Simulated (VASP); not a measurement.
Here is the system:

```xyz
65
Lattice="7.1466 0.0000 0.0000 0.0000 7.1466 0.0000 0.0000 0.0000 7.1466" Properties=species:S:1:pos:R:3 pbc="T T T"
C      3.5733     0.0000     0.0000
C      4.4278     0.9044     0.8729
C      5.3599     1.7866     0.0000
C      6.2532     2.6800     0.8933
C      5.3599     0.0000     1.7866
C      6.2532     0.8933     2.6800
C      0.0000     0.0000     0.0000
C      0.8662     0.8963     0.9125
C      1.7656     1.7456     0.0486
C      2.7073     2.6848     0.8591
C      3.5984     3.5758     0.0306
C      4.4883     4.4181     0.8946
C      5.3599     5.3599     0.0000
C      6.2532     6.2532     0.8933
C      1.7502     7.1295     1.7536
C      2.7141     0.9039     2.6755
C      3.5936     1.8359     1.8003
C      4.4183     2.6439     2.6945
C      5.3103     3.5304     1.7935
C      6.2532     4.4666     2.6800
C      3.5970     0.0498     3.5256
C      4.5162     0.8533     4.4963
C      5.3173     1.7648     3.5318
C      6.2532     2.6800     4.4666
C      5.3599     0.0000     5.3599
C      6.2532     0.8933     6.2532
C      0.0000     3.5733     0.0000
C      0.8851     4.4181     0.8807
C      1.7866     5.3599     0.0000
C      2.6800     6.2532     0.8933
C      0.0075     1.7594     1.7878
C      0.9001     2.6810     2.6806
C      1.7826     3.5777     1.7943
C      2.6334     4.4364     2.6562
C      3.5882     5.4078     1.8083
C      4.4666     6.2532     2.6800
C      0.0000     0.0000     3.5733
C      0.8561     0.9320     4.4273
C      1.7388     1.7477     3.5478
C      2.7155     2.6309     4.4290
C      3.5523     3.5773     3.5346
C      4.4952     4.4367     4.4608
C      5.3599     5.3599     3.5733
C      6.2532     6.2532     4.4666
C      1.7866     0.0000     5.3599
C      2.6800     0.8933     6.2532
C      3.6136     1.7886     5.4037
C      4.4666     2.6800     6.2532
C      5.3599     3.5733     5.3599
C      6.2532     4.4666     6.2532
C      0.0000     5.3599     1.7866
C      0.8933     6.2532     2.6800
C      7.1418     3.5369     3.5281
C      0.8450     4.5086     4.4411
C      1.7584     5.3474     3.5667
C      2.6800     6.2532     4.4666
C      0.0000     1.7866     5.3599
C      0.8933     2.6800     6.2532
C      1.7414     3.5526     5.3146
C      2.6800     4.4666     6.2532
C      3.5733     5.3599     5.3599
C      4.4666     6.2532     6.2532
C      0.0000     5.3599     5.3599
C      0.8933     6.2532     6.2532
N      2.6581     2.6619     2.7066
```
Cell charge +2.

Method: PBE GGA, VASP's PBE PAW potentials (set 64) (plane waves; VASP 6.6.1). Run with PREC = Normal, LREAL = Auto, ISYM = 0, NELECT = 259.0, EDIFF = 1E-5, 400 eV cut-off, 1×1×1 Γ-centred mesh, Gaussian smearing of 0.050 eV, potentials C N. Starting moments (MAGMOM): 65*0.0154. The cell's moment is fixed (NUPDOWN = 1).

At this cut-off the stress carries a Pulay error, which pulls relaxed volumes low. The cell is charged, with a uniform compensating background. The supercell is sampled at Γ alone, which is coarse: total energies, pressure and levels can be off, energies of defects by several tenths of an eV.

The ions are relaxed. Which structure does the run end with?

```xyz
65
Lattice="7.1466 0.0000 0.0000 0.0000 7.1466 0.0000 0.0000 0.0000 7.1466" Properties=species:S:1:pos:R:3 pbc="T T T"
C      3.5759     7.1123     7.1359
C      4.4753     0.8764     0.8598
C      5.3862     1.7758     7.1360
C      6.2494     2.6810     0.8586
C      5.3630     7.1355     1.7661
C      6.2358     0.8937     2.6561
C      7.1416     7.1353     7.1119
C      0.8664     0.8763     0.8712
C      1.7673     1.7578     0.0127
C      2.6738     2.6780     0.8602
C      3.5939     3.5842     0.0127
C      4.4755     4.4855     0.8711
C      5.3631     5.3567     7.1119
C      6.2455     6.2529     0.8640
C      1.7833     7.1022     1.7310
C      2.6663     0.8338     2.5633
C      3.5908     1.7612     1.7173
C      4.5180     2.6856     2.5634
C      5.3961     3.5684     1.7309
C      6.2522     4.4659     2.6555
C      3.5549     0.0028     3.5465
C      4.4302     0.9214     4.4516
C      5.3488     1.7969     3.5465
C      6.2471     2.6790     4.4351
C      5.3545     7.1437     5.3276
C      6.2517     0.8922     6.2176
C      7.1232     3.5696     7.1355
C      0.8703     4.4815     0.8614
C      1.7821     5.3750     7.1354
C      2.6708     6.2490     0.8585
C      7.1127     1.7754     1.7366
C      0.8315     2.6794     2.5695
C      1.7713     3.5805     1.7165
C      2.6724     4.5202     2.5694
C      3.5763     5.3860     1.7365
C      4.4581     6.2627     2.6560
C      0.0069     0.0015     3.5439
C      0.9173     0.9234     4.4338
C      1.7602     1.7456     3.3323
C      2.6789     2.6729     5.0519
C      3.6062     3.5917     3.3322
C      4.4284     4.4346     4.4338
C      5.3502     5.3451     3.5439
C      6.2450     6.2533     4.4382
C      1.8025     7.1446     5.3326
C      2.6645     0.8382     6.3101
C      3.6127     1.7390     5.5160
C      4.5137     2.6872     6.3102
C      5.3537     3.5494     5.3327
C      6.2404     4.4675     6.2183
C      7.1415     5.3567     1.7674
C      0.8859     6.2459     2.6555
C      0.0093     3.5501     3.5445
C      0.9098     4.4419     4.4504
C      1.8015     5.3421     3.5445
C      2.6729     6.2510     4.4351
C      0.0077     1.7956     5.3333
C      0.8383     2.6703     6.3065
C      1.7446     3.6069     5.5119
C      2.6816     4.5133     6.3063
C      3.5563     5.3442     5.3333
C      4.4596     6.2467     6.2177
C      0.0023     5.3492     5.3291
C      0.8843     6.2578     6.2182
N      2.6764     2.6754     3.7686
```
Cell charge +2. The cell ends with 1.00 μB, on the first 30 sites 0.01 0.01 0.01 0.02 0.01 0.01 0.01 0.01 0.01 0.01 0.01 0.01 0.01 0.01 0.01 0.01 0.01 0.01 0.01 0.01 0.01 0.01 0.01 0.01 0.01 0.01 0.01 0.01 0.01 0.02 μB. The moment is spread thinly over the lattice: the unpaired hole sits in a band-like state of the host, so this is not a +2 state localised on the defect.

How much energy does the relaxation gain?

The energy (σ→0) changes by -214.3 meV/atom, in 40 ionic steps, of which the table shows the first 25.

| step | E(σ→0) (eV) | max force (eV/Å) | pressure (GPa) | volume (Å³) |
|---|---|---|---|---|
| 1 | -582.0612 | 7.549 | 0.38 | 365.00 |
| 2 | -579.7058 | 9.636 | 3.14 | 365.00 |
| 3 | -586.5201 | 3.730 | -2.13 | 365.00 |
| 4 | -587.4999 | 4.785 | -1.99 | 365.00 |
| 5 | -587.5695 | 4.768 | -2.14 | 365.00 |
| 6 | -588.9455 | 5.696 | -1.91 | 365.00 |
| 7 | -584.5124 | 47.086 | 5.77 | 365.00 |
| 8 | -589.3534 | 5.999 | -1.73 | 365.00 |
| 9 | -590.4079 | 8.223 | -0.03 | 365.00 |
| 10 | -590.3858 | 7.427 | -0.59 | 365.00 |
| 11 | -590.4272 | 7.533 | -0.29 | 365.00 |
| 12 | -590.7247 | 8.390 | -0.10 | 365.00 |
| 13 | -590.8835 | 10.957 | 0.25 | 365.00 |
| 14 | -591.4080 | 9.201 | -0.11 | 365.00 |
| 15 | -592.6262 | 4.345 | -1.00 | 365.00 |
| 16 | -593.4958 | 3.842 | -1.95 | 365.00 |
| 17 | -594.0029 | 3.541 | -2.24 | 365.00 |
| 18 | -595.0342 | 2.573 | -2.78 | 365.00 |
| 19 | -594.8232 | 4.041 | -2.51 | 365.00 |
| 20 | -595.3219 | 2.411 | -2.88 | 365.00 |
| 21 | -595.6295 | 1.370 | -2.92 | 365.00 |
| 22 | -595.8245 | 0.997 | -2.80 | 365.00 |
| 23 | -595.8983 | 0.625 | -2.81 | 365.00 |
| 24 | -595.9277 | 0.998 | -2.79 | 365.00 |
| 25 | -595.9601 | 0.476 | -2.88 | 365.00 |

The cell is a supercell with a defect, built from C (diamond): N_i, charge +2.
